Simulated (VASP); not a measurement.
Level of theory: PBE GGA, VASP's PBE PAW potentials (set 64) (plane waves; VASP).

The input files of a VASP run:

File POSCAR:
```
H2
1.0
 12.0000000000   0.0000000000   0.0000000000
  0.0000000000  12.5000000000   0.0000000000
  0.0000000000   0.0000000000  13.0000000000
H
2
Cart
  6.0000000000   6.2500000000   6.8685890000
  6.0000000000   6.2500000000   6.1314110000
```

KPOINTS:
```
Automatic mesh
0
Gamma
1 1 1
0 0 0
```

**INCAR**
```
ALGO=Normal
EDIFF=1E-5
EDIFFG=-0.03
ENCUT=450
GGA=PE
IBRION=2
ISIF=2
ISMEAR=0
LASPH=.TRUE.
LCHARG=.FALSE.
LREAL=Auto
LWAVE=.TRUE.
NELM=100
NELMIN=4
NSW=70
PREC=Normal
SIGMA=0.05
SYMPREC=1E-4
SYSTEM=H2
```

POTCAR, in this order: H (PBE.64 set). Program: vasp_gam.

Output

OUTCAR:
```
 ion  position               nearest neighbor table
   1  0.500  0.500  0.528-   2 0.74
   2  0.500  0.500  0.472-   1 0.74
  LATTYP: Found a simple orthorhombic cell.
 ALAT       =    12.0000000000
 B/A-ratio  =     1.0416666667
 C/A-ratio  =     1.0833333333
 Subroutine PRICEL returns:
 Original cell was already a primitive cell.
 Subroutine GETGRP returns: Found  8 space group operations
The static configuration has the point symmetry D_2h.
The dynamic configuration has the point symmetry D_2h.
 Subroutine INISYM returns: Found  8 space group operations
 Subroutine IBZKPT returns following result:
 Found      1 irreducible k-points:

 Following reciprocal coordinates:
            Coordinates               Weight
  0.000000  0.000000  0.000000      1.000000
   k-points           NKPTS =      1   k-points in BZ     NKDIM =      1   number of bands    NBANDS=      5
   number of dos      NEDOS =    301   number of ions     NIONS =      2
   total plane-waves  NPLWV = 313600
   dimension x,y,z NGX =    64 NGY =   70 NGZ =   70
   dimension x,y,z NGXF=   128 NGYF=  140 NGZF=  140
   ions per type =               2
   PREC   = normal    normal or accurate (medium, high low for compatibility)
   ISTART =      0    job   : 0-new  1-cont  2-samecut
   ICHARG =      2    charge: 1-file 2-atom 10-const
   ISPIN  =      1    spin polarized calculation?
   LNONCOLLINEAR =      F non collinear calculations
   LSORBIT =      F    spin-orbit coupling
   INIWAV =      1    electr: 0-lowe 1-rand  2-diag
   ENCUT  =  450.0 eV  33.07 Ry    5.75 a.u.  20.76 21.62 22.49*2*pi/ulx,y,z
   NELM   =    100;   NELMIN=  4; NELMDL= -5     # of ELM steps
   EDIFF  = 0.1E-04   stopping-criterion for ELM
   LREAL  =      T    real-space projection
   NLSPLINE    = F    spline interpolate recip. space projectors
   LMAXMIX     =    2 max onsite mixed and CHGCAR
   VOSKOWN=      0    Vosko Wilk Nusair interpolation
   EDIFFG = -.3E-01   stopping-criterion for IOM
...
```

**OSZICAR**
```
       N       E                     dE             d eps       ncg     rms          rms(c)
DAV:   1     0.364628625118E+01    0.36463E+01   -0.56664E+02    10   0.215E+02
DAV:   2    -0.722804935757E+01   -0.10874E+02   -0.10874E+02    15   0.428E+01
DAV:   3    -0.747503599762E+01   -0.24699E+00   -0.24699E+00    20   0.119E+01
DAV:   4    -0.747515994618E+01   -0.12395E-03   -0.12395E-03    15   0.331E-01
DAV:   5    -0.747515997120E+01   -0.25018E-07   -0.25019E-07    10   0.466E-03    0.457E+00
DAV:   6    -0.701322588239E+01    0.46193E+00   -0.23195E-01    10   0.221E+00    0.250E+00
DAV:   7    -0.676059692849E+01    0.25263E+00   -0.55692E-01    15   0.348E+00    0.311E-01
DAV:   8    -0.676449399588E+01   -0.38971E-02   -0.66583E-03    10   0.315E-01    0.285E-01
DAV:   9    -0.676031302877E+01    0.41810E-02   -0.55220E-03    15   0.330E-01    0.560E-02
DAV:  10    -0.676205976472E+01   -0.17467E-02   -0.12621E-03    10   0.144E-01    0.206E-02
DAV:  11    -0.676260280061E+01   -0.54304E-03   -0.59591E-05    10   0.378E-02    0.226E-02
DAV:  12    -0.676432758994E+01   -0.17248E-02   -0.48704E-04    15   0.102E-01    0.115E-02
DAV:  13    -0.676453920606E+01   -0.21162E-03   -0.29709E-05    15   0.249E-02    0.976E-03
DAV:  14    -0.676463659959E+01   -0.97394E-04   -0.13243E-05    10   0.150E-02    0.246E-03
DAV:  15    -0.676468489661E+01   -0.48297E-04   -0.18073E-06    10   0.598E-03    0.834E-04
DAV:  16    -0.676469355648E+01   -0.86599E-05   -0.21201E-07    10   0.227E-03
   1 F= -.67646936E+01 E0= -.67646936E+01  d E =-.676469E+01
       N       E                     dE             d eps       ncg     rms          rms(c)
DAV:   1    -0.675403702176E+01    0.10648E-01   -0.60451E-01    10   0.588E+00    0.380E-01
DAV:   2    -0.675188085923E+01    0.21562E-02   -0.34019E-03    15   0.394E-01    0.203E-01
DAV:   3    -0.675123679122E+01    0.64407E-03   -0.21918E-03    15   0.201E-01    0.163E-02
DAV:   4    -0.675128386337E+01   -0.47072E-04   -0.72083E-06    10   0.147E-02    0.645E-03
DAV:   5    -0.675130992099E+01   -0.26058E-04   -0.59361E-06    10   0.127E-02    0.156E-03
DAV:   6    -0.675131972524E+01   -0.98043E-05   -0.24996E-06    10   0.631E-03
   2 F= -.67513197E+01 E0= -.67513197E+01  d E =0.133738E-01
       N       E                     dE             d eps       ncg     rms          rms(c)
DAV:   1    -0.676904287247E+01   -0.17733E-01   -0.29831E-01    10   0.408E+00    0.261E-01
DAV:   2    -0.676802305479E+01    0.10198E-02   -0.14672E-03    15   0.274E-01    0.145E-01
DAV:   3    -0.676767417324E+01    0.34888E-03   -0.12855E-03    15   0.154E-01    0.112E-02
DAV:   4    -0.676769006008E+01   -0.15887E-04   -0.42930E-06    10   0.823E-03    0.577E-03
DAV:   5    -0.676770401950E+01   -0.13959E-04   -0.24677E-06    10   0.931E-03    0.822E-04
DAV:   6    -0.676771516635E+01   -0.11147E-04   -0.83908E-07    10   0.348E-03    0.286E-04
DAV:   7    -0.676771826575E+01   -0.30994E-05   -0.13772E-07    10   0.139E-03
   3 F= -.67677183E+01 E0= -.67677183E+01  d E =-.302471E-02
```

**OUTCAR**
```
------------------------ aborting loop because EDIFF is reached ----------------------------------------
  FORCE on cell =-STRESS in cart. coord.  units (eV):
  Direction    XX          YY          ZZ          XY          YZ          ZX
  --------------------------------------------------------------------------------------
  Total       -0.0684738     -0.0688754     -0.0892804     -0.0000000      0.0000000      0.0000000
  in kB       -0.0562601     -0.0565900     -0.0733554     -0.0000000      0.0000000      0.0000000
  external PRESSURE =      -0.0620685 kB  Pullay stress =       0.0000000 kB
  volume of cell :     1950.00
      direct lattice vectors                 reciprocal lattice vectors
    12.000000000  0.000000000  0.000000000     0.083333333  0.000000000  0.000000000
     0.000000000 12.500000000  0.000000000     0.000000000  0.080000000  0.000000000
     0.000000000  0.000000000 13.000000000     0.000000000  0.000000000  0.076923077
 POSITION                                       TOTAL-FORCE (eV/Angst)
 -----------------------------------------------------------------------------------
      6.00000      6.25000      6.87515         0.000000      0.000000     -0.001232
      6.00000      6.25000      6.12485         0.000000     -0.000000      0.001232
 -----------------------------------------------------------------------------------
    total drift:                                0.000000      0.000000      0.000000
  FREE ENERGIE OF THE ION-ELECTRON SYSTEM (eV)
  ---------------------------------------------------
  free  energy   TOTEN  =        -6.7677182657 eV

  energy  without entropy=       -6.7677182657  energy(sigma->0) =       -6.76771827

 reached required accuracy - stopping structural energy minimisation
```
(Selected blocks of OUTCAR.)

CONTCAR:
```
H2
   1.00000000000000
    12.0000000000000000    0.0000000000000000    0.0000000000000000
     0.0000000000000000   12.5000000000000000    0.0000000000000000
     0.0000000000000000    0.0000000000000000   13.0000000000000000
  H
     2
Direct
     0.5000000000000000    0.5000000000000000    0.5288579567564859
     0.5000000000000000    0.5000000000000000    0.4711420432435140
```

The cell is a molecule in a box.
